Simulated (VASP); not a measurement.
Data:

```
BaF2
1.0
    0.00000     3.08817     3.08817
    3.08817     0.00000     3.08817
    3.08817     3.08817     0.00000
Ba F
1 2
Direct
  0.00000   0.00000   0.00000
  0.25000   0.25000   0.25000
  0.75000   0.75000   0.75000
```

All values below come from PBEsol GGA, VASP's PBE PAW potentials (set 64) (plane waves; VASP). Numerical set-up: 600 eV cut-off, 6×6×6 Γ-centred mesh, Gaussian smearing of 0.050 eV, potentials Ba_sv F.

Energy and stress use the plane-wave basis of the starting cell.

Question: The ions, cell shape and volume at an external pressure of 10.0 GPa are relaxed. What does this cell relax into?

Answer: 
```
BaF2
1.0
    0.00000     2.96590     2.96590
    2.96590     0.00000     2.96590
    2.96590     2.96590     0.00000
Ba F
1 2
Cartesian
  0.00000   0.00000   0.00000
  1.48295   1.48295   1.48295
  4.44885   4.44885   4.44885
```
Space group Fm-3m (225), at a tolerance of 0.03 Å.

Question: How do energy and volume change from the first to the last step?

Answer: The energy (σ→0) changes by +61.7 meV/atom and the volume by -11.4 %, in 3 ionic steps.

```csv
step,E(σ→0) (eV),max force (eV/Å),pressure (GPa),volume (Å³)
1,-17.6452,0.000,0.00,58.90
2,-17.1964,0.000,17.52,49.06
3,-17.4600,0.000,9.96,52.18
```

The compound is BaF2 in the fluorite structure. This run relaxes it under an external pressure of 10 GPa. Symmetry was kept, so distortions that lower it aren't found. Fluorite is only metastable at this pressure: BaF2 turns into the denser cotunnite structure well below it, which a relaxation from the fluorite cell doesn't reach.
